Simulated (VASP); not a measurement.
Data:

```
CELL_PARAMETERS angstrom
      6.17528     0.00000     0.00000
     -3.08764     5.34795     0.00000
      0.00000     0.00000    10.18466
ATOMIC_POSITIONS crystal
  Nb 0.33333 0.66667 0.06359
  Nb 0.66667 0.33333 0.56359
  Nb 0.66667 0.33333 0.93641
  Nb 0.33333 0.66667 0.43641
  O  0.33333 0.66667 0.25000
  O  0.66667 0.33333 0.75000
  O  0.50000 0.00000 0.00000
  O  0.50000 0.50000 0.50000
  O  0.00000 0.50000 0.00000
  O  0.50000 0.00000 0.50000
  O  0.50000 0.50000 0.00000
  O  0.00000 0.50000 0.50000
```

The numbers are results of PBEsol GGA, VASP's PBE PAW potentials (set 64) (plane waves; VASP), not measurements. The run was not spin-polarised, so a possible moment on the d¹ Nb ions was not tried. Numerical set-up: 520 eV cut-off, 7×7×4 Γ-centred mesh, tetrahedra with Blöchl corrections, potentials Nb_sv O.

The cores are frozen, which limits the accuracy of field gradients.

Give the principal components of the electric field gradient (V/Å²) and the asymmetry η at each nucleus.

```
atom   Vxx   Vyy   Vzz     η
----  ----  ----  ----  ----
Nb1    0.9   0.9  -1.7  0.00
Nb2    0.9   0.9  -1.7  0.00
Nb3    0.9   0.9  -1.7  0.00
Nb4    0.9   0.9  -1.7  0.00
O5    -8.1  -8.1  16.2  0.00
O6    -8.1  -8.1  16.2  0.00
O7    -8.9  -7.7  16.6  0.07
O8    -8.9  -7.7  16.6  0.07
O9    -8.9  -7.7  16.6  0.07
O10   -8.9  -7.7  16.6  0.07
O11   -8.9  -7.7  16.6  0.07
O12   -8.9  -7.7  16.6  0.07
```

The structure was generated: NbO2 was put into the beta-tridymite type (P6_3/mmc), which need not be its known phase. It was relaxed first, which changed the volume by +17 %.
